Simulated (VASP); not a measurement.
These are HSE06 screened hybrid, VASP's PBE PAW potentials (set 64) (plane waves; VASP 6.6.1) values and carry that method's errors.

The input files of a VASP run:

File KPOINTS:
```
Automatic
0
Gamma
6 6 6
```

File POSCAR:
```
NiO
1
    0.0000000000     2.1251960000     2.1251960000
    2.1251960000     0.0000000000     2.1251960000
    2.1251960000     2.1251960000     0.0000000000
Ni O
1 1
Direct
  0.0000000000   0.0000000000   0.0000000000
  0.5000000000   0.5000000000   0.5000000000
```

### INCAR
```
! general
SYSTEM   = NiO
PREC     = Accurate
ENCUT    = 400   ! plane-wave cut-off (eV)
LREAL    = F
LASPH    = T
ISYM     = 3

! electronic loop
EDIFF    = 1E-6   ! SCF stop (eV)
NELM     = 100   ! most electronic steps
ALGO     = Normal   ! blocked Davidson
LMAXMIX  = 4   ! l cut-off of mixed one-centre charges

! smearing
ISMEAR   = 0   ! Gaussian
SIGMA    = 0.05   ! width (eV)

! functional
GGA      = PE
LHFCALC  = T
AEXX     = 0.25
HFSCREEN = 0.2   ! 1/Angstrom
PRECFOCK = Fast

! spin
ISPIN    = 2

! ions
ISIF     = 2   ! forces and stress, cell fixed

! output
LWAVE    = F
LCHARG   = F
LORBIT   = 11   ! lm-projected
```

POTCAR, in this order: Ni O (PBE.64 set). Program: vasp_std. The INCAR's line for the spin-polarised start is left out here.

Output

**OSZICAR**
```
       N       E                     dE             d eps       ncg     rms          rms(c)
DAV:   1    -0.353262879479E+03   -0.35326E+03   -0.72286E+03   864   0.133E+03
DAV:   2    -0.430187992188E+03   -0.76925E+02   -0.69109E+02   922   0.254E+02
DAV:   3    -0.433966170810E+03   -0.37782E+01   -0.37216E+01   912   0.631E+01
DAV:   4    -0.434002169641E+03   -0.35999E-01   -0.35989E-01   927   0.610E+00
DAV:   5    -0.184808054975E+02    0.41552E+03   -0.10959E+01   897   0.581E+01    0.148E+01
DAV:   6    -0.159088590087E+02    0.25719E+01   -0.88039E+00  1079   0.733E+01    0.138E+01
DAV:   7    -0.164052889726E+02   -0.49643E+00   -0.11641E+00   938   0.143E+01    0.831E+00
DAV:   8    -0.163267012335E+02    0.78588E-01   -0.25271E-01   950   0.166E+01    0.385E+00
DAV:   9    -0.163333000980E+02   -0.65989E-02   -0.69847E-02   910   0.367E+00    0.216E+00
DAV:  10    -0.163311227787E+02    0.21773E-02   -0.73130E-03   970   0.412E+00    0.154E+00
DAV:  11    -0.163302904160E+02    0.83236E-03   -0.34910E-03  1103   0.107E+00    0.866E-01
DAV:  12    -0.163302836489E+02    0.67671E-05   -0.59917E-04   915   0.691E-01    0.483E-01
DAV:  13    -0.163301527549E+02    0.13089E-03   -0.18717E-04  1033   0.319E-01    0.263E-01
DAV:  14    -0.163301529941E+02   -0.23914E-06   -0.30928E-05   954   0.225E-01    0.166E-01
DAV:  15    -0.163301380789E+02    0.14915E-04   -0.17896E-05   955   0.929E-02    0.943E-02
DAV:  16    -0.163301386791E+02   -0.60017E-06   -0.42696E-06   892   0.535E-02
   1 F= -.16330139E+02 E0= -.16330139E+02  d E =-.113785E-19  mag=     2.0000
```

**OUTCAR**
```
------------------------ aborting loop because EDIFF is reached ----------------------------------------
  FORCE on cell =-STRESS in cart. coord.  units (eV):
  Direction    XX          YY          ZZ          XY          YZ          ZX
  --------------------------------------------------------------------------------------
  Total       -1.5041435     -1.5041435     -1.5041435      0.0000000      0.0000000     -0.0000000
  in kB     -125.5373287   -125.5373287   -125.5373287      0.0000000      0.0000000     -0.0000000
  external PRESSURE =    -125.5373287 kB  Pullay stress =       0.0000000 kB
  volume of cell :       19.20
      direct lattice vectors                 reciprocal lattice vectors
     0.000000000  2.125196000  2.125196000    -0.235272417  0.235272417  0.235272417
     2.125196000  0.000000000  2.125196000     0.235272417 -0.235272417  0.235272417
     2.125196000  2.125196000  0.000000000     0.235272417  0.235272417 -0.235272417
 POSITION                                       TOTAL-FORCE (eV/Angst)
 -----------------------------------------------------------------------------------
      0.00000      0.00000      0.00000         0.000000      0.000000      0.000000
      2.12520      2.12520      2.12520        -0.000000     -0.000000     -0.000000
 -----------------------------------------------------------------------------------
    total drift:                                0.000000     -0.000000     -0.000001
  FREE ENERGIE OF THE ION-ELECTRON SYSTEM (eV)
  ---------------------------------------------------
  free  energy   TOTEN  =       -16.3301386791 eV

  energy  without entropy=      -16.3301386791  energy(sigma->0) =      -16.33013868

  exchange ACFDT corr.  =         0.00000000  see jH, gK, PRB 81, 115126

 total charge

# of ion       s       p       d       tot
------------------------------------------
    1        0.313   0.385   8.099   8.797
    2        1.574   3.499   0.000   5.073
--------------------------------------------------
tot          1.888   3.884   8.099  13.871

 magnetization (x)

# of ion       s       p       d       tot
------------------------------------------
    1        0.005   0.006   1.738   1.750
    2        0.026   0.199   0.000   0.224
--------------------------------------------------
tot          0.031   0.205   1.738   1.974
```
(Selected blocks of OUTCAR.)

At this cut-off the stress carries a Pulay error, which pulls relaxed volumes low.  The run has a spin-polarised start. With one Ni in the cell the order is ferromagnetic, whereas NiO's ground state is antiferromagnetic and needs a larger cell, so the energy and stress here are not those of the ground state.

The structure comes from a computed database's NiO entry; how it stands against other phases isn't given here. The cell was not relaxed at this level. The k-mesh is coarse (spacing up to 0.43 per Å, 2π included), so the numbers may not be converged in it. The run is one of a series of settings (KPOINTS 6×6×6 Γ-centred mesh against the base run), some of them coarse on purpose.
